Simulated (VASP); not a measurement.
Input for VASP

File POSCAR:
```
KI
1
    0.0000000000     3.6057000000     3.6057000000
    3.6057000000     0.0000000000     3.6057000000
    3.6057000000     3.6057000000     0.0000000000
K I
1 1
Selective dynamics
Direct
 -0.0097068530   0.0097068530   0.0235737860 F F F
  0.5000000000   0.5000000000   0.5000000000 F F F
```

File KPOINTS:
```
Automatic mesh
0
Gamma
5 5 5
0 0 0
```

INCAR:
```
SYSTEM = KI
PREC = Accurate
ENCUT = 400
EDIFF = 1E-6
NELM = 100
ALGO = Normal
LREAL = .FALSE.
LASPH = .TRUE.
ISMEAR = 0
SIGMA = 0.05
GGA = PE
LMAXMIX = 4
LWAVE = .FALSE.
LCHARG = .FALSE.
ISIF = 2
IBRION = 2
NSW = 40
EDIFFG = -0.01
```

POTCAR, in this order: K_sv I (PBE.64 set). Program: vasp_std.

The run wrote:

File standard output:
```
 POSCAR found type information on POSCAR K I
 POSCAR found :  2 types and       2 ions
 Reading from existing POTCAR
 Reading from existing POTCAR
 LDA part: xc-table for (Slater+PW92), standard interpolation
 POSCAR, INCAR and KPOINTS ok, starting setup
 WAVECAR not read
 entering main loop
       N       E                     dE             d eps       ncg     rms          rms(c)
DAV:   1     0.744175778686E+02    0.74418E+02   -0.56540E+03   936   0.904E+02
DAV:   2    -0.248346841652E+00   -0.74666E+02   -0.70162E+02  1152   0.212E+02
DAV:   3    -0.539244484339E+01   -0.51441E+01   -0.51231E+01  1352   0.514E+01
DAV:   4    -0.564971593566E+01   -0.25727E+00   -0.25707E+00  1548   0.100E+01
DAV:   5    -0.565127381359E+01   -0.15579E-02   -0.15579E-02  1316   0.787E-01    0.278E+00
DAV:   6    -0.555729937433E+01    0.93974E-01   -0.13436E-01  1172   0.221E+00    0.203E+00
DAV:   7    -0.555069502450E+01    0.66043E-02   -0.13933E-01  1196   0.204E+00    0.810E-01
DAV:   8    -0.555707150882E+01   -0.63765E-02   -0.15243E-02  1276   0.870E-01    0.111E-01
DAV:   9    -0.555760571680E+01   -0.53421E-03   -0.12870E-03  1216   0.219E-01    0.669E-02
DAV:  10    -0.555779993892E+01   -0.19422E-03   -0.20641E-04  1176   0.101E-01    0.188E-02
DAV:  11    -0.555781727564E+01   -0.17337E-04   -0.33450E-05  1188   0.367E-02    0.122E-02
DAV:  12    -0.555781881468E+01   -0.15390E-05   -0.46069E-06  1172   0.164E-02    0.109E-02
DAV:  13    -0.555781924974E+01   -0.43506E-06   -0.99945E-07   860   0.657E-03
   1 F= -.55578192E+01 E0= -.55578192E+01  d E =-.555782E+01
 reached required accuracy - stopping structural energy minimisation
```

OUTCAR:
```
------------------------ aborting loop because EDIFF is reached ----------------------------------------
  FORCE on cell =-STRESS in cart. coord.  units (eV):
  Direction    XX          YY          ZZ          XY          YZ          ZX
  --------------------------------------------------------------------------------------
  Total        0.0300315     -0.0507790     -0.0675012     -0.0084538      0.0000000      0.0000000
  in kB        0.5132028     -0.8677535     -1.1535144     -0.1444654      0.0000000      0.0000000
  external PRESSURE =      -0.5026884 kB  Pullay stress =       0.0000000 kB
  volume of cell :       93.76
      direct lattice vectors                 reciprocal lattice vectors
     0.000000000  3.605700000  3.605700000    -0.138669329  0.138669329  0.138669329
     3.605700000  0.000000000  3.605700000     0.138669329 -0.138669329  0.138669329
     3.605700000  3.605700000  0.000000000     0.138669329  0.138669329 -0.138669329
  FREE ENERGIE OF THE ION-ELECTRON SYSTEM (eV)
  ---------------------------------------------------
  free  energy   TOTEN  =        -5.5578192497 eV

  energy  without entropy=       -5.5578192497  energy(sigma->0) =       -5.55781925

 reached required accuracy - stopping structural energy minimisation
```
(Selected blocks of OUTCAR.)

**Question.** The run ends quietly. Is anything wrong with it?

**Answer.** The cause: selective dynamics freezes every atom. The run ends without an error. Against the sound run, the energy per atom (σ→0) goes up by 0.003 eV/atom; the pressure rises by 0.06 GPa; the band gap stays essentially unchanged. To mend it, correct POSCAR.
### POSCAR
```
KI
1
    0.0000000000     3.6057000000     3.6057000000
    3.6057000000     0.0000000000     3.6057000000
    3.6057000000     3.6057000000     0.0000000000
K I
1 1
Direct
 -0.0097068530   0.0097068530   0.0235737860
  0.5000000000   0.5000000000   0.5000000000
```
The mended run (PBE GGA, plane waves, VASP's PBE PAW potentials (set 64)) converges, and its OSZICAR ends with
```
   5 F= -.55647027E+01 E0= -.55647027E+01  d E =-.688341E-02
```

The compound is KI in the rock salt structure. The cell was not relaxed at this level, atoms are displaced from their ideal sites.
